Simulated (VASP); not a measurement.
Method: PBE GGA, VASP's PBE PAW potentials (set 64) (plane waves; VASP).

VASP input:

**INCAR**
```
# general
SYSTEM =PbI2
PREC   =Accurate
ENCUT  =400
LREAL  =F
LASPH  =T

# electronic loop
EDIFF  =1E-6
NELM   =100
ALGO   =Normal
LMAXMIX=4

# smearing
ISMEAR =0
SIGMA  =0.05

# functional
GGA    =PE

# ions
ISIF   =2

# output
LWAVE  =F
LCHARG =F
```

File POSCAR:
```
PbI2
1
    2.2800000000    -3.9490760000     0.0000000000
    2.2800000000     3.9490760000     0.0000000000
    0.0000000000     0.0000000000     6.9800000000
Pb I
1 2
Direct
  0.0000000000   0.0000000000   0.0000000000
  0.3333330000   0.6666670000   0.2680000000
  0.6666670000   0.3333330000   0.7320000000
```

KPOINTS:
```
Regular mesh
0
gamma
 6 6 4
0 0 0
```

POTCAR, in this order: Pb_d I (PBE.64 set). Program: vasp_std.

The run wrote:

### OSZICAR
```
       N       E                     dE             d eps       ncg     rms          rms(c)
DAV:   1     0.210053376215E+03    0.21005E+03   -0.10368E+04   872   0.112E+03
DAV:   2     0.949143025120E+01   -0.20056E+03   -0.19580E+03  1014   0.299E+02
DAV:   3    -0.812868038294E+01   -0.17620E+02   -0.17244E+02  1054   0.966E+01
DAV:   4    -0.872938404435E+01   -0.60070E+00   -0.59941E+00  1214   0.228E+01
DAV:   5    -0.873967588512E+01   -0.10292E-01   -0.10291E-01  1016   0.225E+00    0.360E+00
DAV:   6    -0.855996204120E+01    0.17971E+00   -0.46583E-01  1096   0.487E+00    0.243E+00
DAV:   7    -0.855671982876E+01    0.32422E-02   -0.18373E-01  1058   0.226E+00    0.111E+00
DAV:   8    -0.855894821021E+01   -0.22284E-02   -0.24127E-02   904   0.149E+00    0.230E-01
DAV:   9    -0.855903776301E+01   -0.89553E-04   -0.29976E-03   942   0.460E-01    0.101E-01
DAV:  10    -0.855918095748E+01   -0.14319E-03   -0.39806E-04   920   0.163E-01    0.307E-02
DAV:  11    -0.855919960601E+01   -0.18649E-04   -0.47693E-05  1074   0.428E-02    0.133E-02
DAV:  12    -0.855920089373E+01   -0.12877E-05   -0.11604E-05   962   0.214E-02    0.332E-03
DAV:  13    -0.855920097485E+01   -0.81118E-07   -0.73570E-07   614   0.564E-03
   1 F= -.85592010E+01 E0= -.85592010E+01  d E =-.111199E-16
```

File OUTCAR:
```
------------------------ aborting loop because EDIFF is reached ----------------------------------------
  FORCE on cell =-STRESS in cart. coord.  units (eV):
  Direction    XX          YY          ZZ          XY          YZ          ZX
  --------------------------------------------------------------------------------------
  Total        1.1405357      1.1405358      1.1593658      0.0000000      0.0000000     -0.0000000
  in kB       14.5379676     14.5379687     14.7779876      0.0000000      0.0000000     -0.0000000
  external PRESSURE =      14.6179746 kB  Pullay stress =       0.0000000 kB
  volume of cell :      125.69
      direct lattice vectors                 reciprocal lattice vectors
     2.280000000 -3.949076000  0.000000000     0.219298246 -0.126611896  0.000000000
     2.280000000  3.949076000  0.000000000     0.219298246  0.126611896  0.000000000
     0.000000000  0.000000000  6.980000000     0.000000000  0.000000000  0.143266476
  FREE ENERGIE OF THE ION-ELECTRON SYSTEM (eV)
  ---------------------------------------------------
  free  energy   TOTEN  =        -8.5592009748 eV

  energy  without entropy=       -8.5592009748  energy(sigma->0) =       -8.55920097
```
(Selected blocks of OUTCAR.)

The compound is PbI2 in the 1T layered structure. The cell was not relaxed at this level.
